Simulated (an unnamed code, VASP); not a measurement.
## Two plane-wave programs on CrInF3

```
CELL_PARAMETERS angstrom
3.97327 0.00000 0.00000
0.00000 3.97327 0.00000
0.00000 0.00000 3.97327
ATOMIC_POSITIONS crystal
Cr 0.00000 0.00000 0.00000
In 0.50000 0.50000 0.50000
F 0.50000 0.00000 0.00000
F 0.00000 0.00000 0.50000
F 0.00000 0.50000 0.00000
```

Change from the starting cell: species swapped into the KMnF3 type (Pm-3m, No. 221).

Alike in both runs: task relaxation of cell and atoms; functional PBE; k mesh 4 × 4 × 4; occupations gaussian, width 0.1 eV; collinear spin.

```csv
,VASP,unnamed code
version,VASP 6.6.1,unnamed code
potentials or method,"VASP PAW PBE potentials, release 64 (Cr_pv, In_d, F)","scalar-relativistic, plane waves, PAW"
plane-wave cutoff (eV),600,420
valence electrons in the cell,46,48
```

```tsv
	VASP	unnamed code	unnamed code less VASP
gap on the k mesh at the Fermi level, each at its own relaxed structure (eV)	none	none	-
net moment per atom (μB)	0.80	0.80	0.000
size of the moment on the site where the two differ most (μB)	3.69	3.23	-0.454
relaxed volume (Å³/atom)	15.22	15.28	+0.061
relaxed cell length with the largest relative difference (Å)	4.238	4.244	+0.0056
energy change over the relaxation (meV/atom)	-151	-150	+0.9
```

Site moments also hang on the region over which each program counts them. A gap of «none» marks a metal or a gap that the smearing closes. The two sets of potentials don't hold the same shells in valence.

Caveats: the k mesh is coarse (spacing up to 0.40 Å⁻¹), so the values aren't converged; the volume moved by over 15 % (VASP); a cell with one magnetic atom can't hold antiferromagnetic order, which such compounds often take; semilocal functionals often make such compounds metallic where correlation or magnetic order opens a gap, which also shifts bond lengths.

Run times:

- unnamed code: 9.2 s of wall time on 1 thread of an AMD EPYC 9R45 (Zen 5), started by `dft run input.yaml --threads 1 --pin off --max-ram 2048MiB --backend cpu --events-out ev --progress --plain --runs-dir out`.

Each time is that of a single run on a shared host, so it is rough. The unnamed code's time covers its whole relaxation, of 8 steps. The unnamed code was a development build. These times show the scale of the cost.
